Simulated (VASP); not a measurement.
Computed with PBE GGA, VASP's PBE PAW potentials (set 64) (plane waves; VASP).

VASP input:

**KPOINTS**
```
K-points
0
gamma
5 5 5
0 0 0
```

### INCAR
```
! general
SYSTEM = YN
PREC   = Normal
ENCUT  = 500
LREAL  = .FALSE.
LASPH  = .TRUE.

! electronic loop
EDIFF  = 1E-8
NELM   = 100
ALGO   = Normal

! smearing
ISMEAR = 0
SIGMA  = 0.01

! functional
GGA    = PE

! output
LWAVE  = .TRUE.
LCHARG = .FALSE.
```

File POSCAR:
```
YN
1
    0.0000000000     2.4483600000     2.4483600000
    2.4483600000     0.0000000000     2.4483600000
    2.4483600000     2.4483600000     0.0000000000
Y N
1 1
Direct
  0.0000000000   0.0000000000   0.0000000000
  0.5000000000   0.5000000000   0.5000000000
```

POTCAR, in this order: Y_sv_GW N_GW_new (PBE.64 set). Program: vasp_std.

Output of the run:

File OUTCAR:
```
 ion  position               nearest neighbor table
   1  0.000  0.000  0.000-
   2  0.500  0.500  0.500-
  LATTYP: Found a face centered cubic cell.
 ALAT       =     4.8967200000
 Subroutine PRICEL returns:
 Original cell was already a primitive cell.
 Subroutine GETGRP returns: Found 48 space group operations
The static configuration has the point symmetry O_h .
The dynamic configuration has the point symmetry O_h .
 Subroutine INISYM returns: Found 48 space group operations
 Subroutine IBZKPT returns following result:
 Found     10 irreducible k-points:

 Following reciprocal coordinates:
            Coordinates               Weight
  0.000000  0.000000  0.000000      1.000000
  0.200000  0.000000  0.000000      8.000000
  0.400000  0.000000  0.000000      8.000000
  0.200000  0.200000  0.000000      6.000000
  0.400000  0.200000  0.000000     24.000000
 -0.400000  0.200000  0.000000     24.000000
 -0.200000  0.200000  0.000000     12.000000
  0.400000  0.400000  0.000000      6.000000
 -0.400000  0.400000  0.000000     12.000000
...
```

OSZICAR:
```
       N       E                     dE             d eps       ncg     rms          rms(c)
DAV:   1     0.115197828051E+03    0.11520E+03   -0.85091E+03   240   0.129E+03
DAV:   2    -0.174736290859E+02   -0.13267E+03   -0.11882E+03   392   0.423E+02
DAV:   3    -0.249606567323E+02   -0.74870E+01   -0.73971E+01   324   0.933E+01
DAV:   4    -0.251694366520E+02   -0.20878E+00   -0.20787E+00   380   0.196E+01
DAV:   5    -0.251747270609E+02   -0.52904E-02   -0.52801E-02   336   0.243E+00    0.175E+01
DAV:   6    -0.205981417655E+02    0.45766E+01   -0.21980E+01   416   0.488E+01    0.136E+01
DAV:   7    -0.203974737146E+02    0.20067E+00   -0.12719E+00   372   0.130E+01    0.134E+01
DAV:   8    -0.203546972939E+02    0.42776E-01   -0.11875E-01   372   0.492E+00    0.431E+00
DAV:   9    -0.203529356240E+02    0.17617E-02   -0.13010E-02   440   0.132E+00    0.110E+00
DAV:  10    -0.203531420479E+02   -0.20642E-03   -0.19675E-03   384   0.559E-01    0.331E-01
DAV:  11    -0.203531904638E+02   -0.48416E-04   -0.71603E-04   388   0.234E-01    0.275E-01
DAV:  12    -0.203531252278E+02    0.65236E-04   -0.28672E-04   368   0.149E-01    0.255E-02
DAV:  13    -0.203531187532E+02    0.64747E-05   -0.34168E-05   384   0.613E-02    0.136E-02
DAV:  14    -0.203531190919E+02   -0.33876E-06   -0.17176E-06   316   0.143E-02    0.391E-03
DAV:  15    -0.203531196376E+02   -0.54564E-06   -0.14663E-07   408   0.484E-03    0.121E-03
DAV:  16    -0.203531196591E+02   -0.21540E-07   -0.37602E-08   316   0.222E-03    0.182E-03
DAV:  17    -0.203531196593E+02   -0.16644E-09   -0.38806E-09   232   0.696E-04
   1 F= -.20353120E+02 E0= -.20353120E+02  d E =-.176330E-19
```

File OUTCAR:
```
------------------------ aborting loop because EDIFF is reached ----------------------------------------
  FORCE on cell =-STRESS in cart. coord.  units (eV):
  Direction    XX          YY          ZZ          XY          YZ          ZX
  --------------------------------------------------------------------------------------
  Total        0.1311636      0.1311636      0.1311636     -0.0000000      0.0000000      0.0000000
  in kB        7.1592568      7.1592568      7.1592568     -0.0000000      0.0000000      0.0000000
  external PRESSURE =       7.1592568 kB  Pullay stress =       0.0000000 kB
  volume of cell :       29.35
      direct lattice vectors                 reciprocal lattice vectors
     0.000000000  2.448360000  2.448360000    -0.204218334  0.204218334  0.204218334
     2.448360000  0.000000000  2.448360000     0.204218334 -0.204218334  0.204218334
     2.448360000  2.448360000  0.000000000     0.204218334  0.204218334 -0.204218334
 POSITION                                       TOTAL-FORCE (eV/Angst)
 -----------------------------------------------------------------------------------
      0.00000      0.00000      0.00000         0.000000      0.000000     -0.000000
      2.44836      2.44836      2.44836         0.000000      0.000000      0.000000
 -----------------------------------------------------------------------------------
    total drift:                                0.000000     -0.000000      0.000000
  FREE ENERGIE OF THE ION-ELECTRON SYSTEM (eV)
  ---------------------------------------------------
  free  energy   TOTEN  =       -20.3531196593 eV

  energy  without entropy=      -20.3531196593  energy(sigma->0) =      -20.35311966
```
(Selected blocks of OUTCAR.)

**OUTCAR**
```
 val. band max:        8.0882343263   @ k =   0.0000   0.0000   0.0000

 cond. band min:       8.4451175974   @ k =   0.4000   0.4000   0.0000


 Fermi energy:         8.1486904045

 k-point     1 :       0.0000    0.0000    0.0000
  band No.  band energies     occupation
      1     -32.7699      2.00000
      2     -12.4230      2.00000
      3     -12.4230      2.00000
      4     -12.4230      2.00000
      5      -4.7909      2.00000
      6       8.0882      2.00000
      7       8.0882      2.00000
      8       8.0882      2.00000
      9      11.1883      0.00000
     10      11.1883      0.00000
     11      11.1883      0.00000
     12      12.2004      0.00000

 k-point     2 :       0.2000    0.0000    0.0000
  band No.  band energies     occupation
      1     -32.7306      2.00000
      2     -12.8427      2.00000
      3     -12.4523      2.00000
      4     -12.4523      2.00000
      5      -4.1879      2.00000
      6       6.2597      2.00000
      7       7.0601      2.00000
      8       7.0602      2.00000
      9      11.4907      0.00000
     10      12.0819      0.00000
     11      12.0819      0.00000
     12      13.9915      0.00000

 k-point     3 :       0.4000    0.0000    0.0000
  band No.  band energies     occupation
      1     -32.6651      2.00000
      2     -13.4355      2.00000
      3     -12.4987      2.00000
      4     -12.4987      2.00000
      5      -3.2327      2.00000
      6       4.3133      2.00000
      7       5.9913      2.00000
      8       5.9913      2.00000
      9      12.9563      0.00000
     10      13.9575      0.00000
     11      13.9576      0.00000
     12      15.2494      0.00000

 k-point     4 :       0.2000    0.2000    0.0000
  band No.  band energies     occupation
      1     -32.7173      2.00000
      2     -12.8035      2.00000
      3     -12.5351      2.00000
      4     -12.5351      2.00000
      5      -4.1864      2.00000
      6       5.7366      2.00000
...
```

The structure comes from a computed database's YN entry (Fm-3m); how it stands against other phases isn't given here. The cell was not relaxed at this level. The k-mesh is coarse (spacing up to 0.44 per Å, 2π included), so the numbers may not be converged in it.
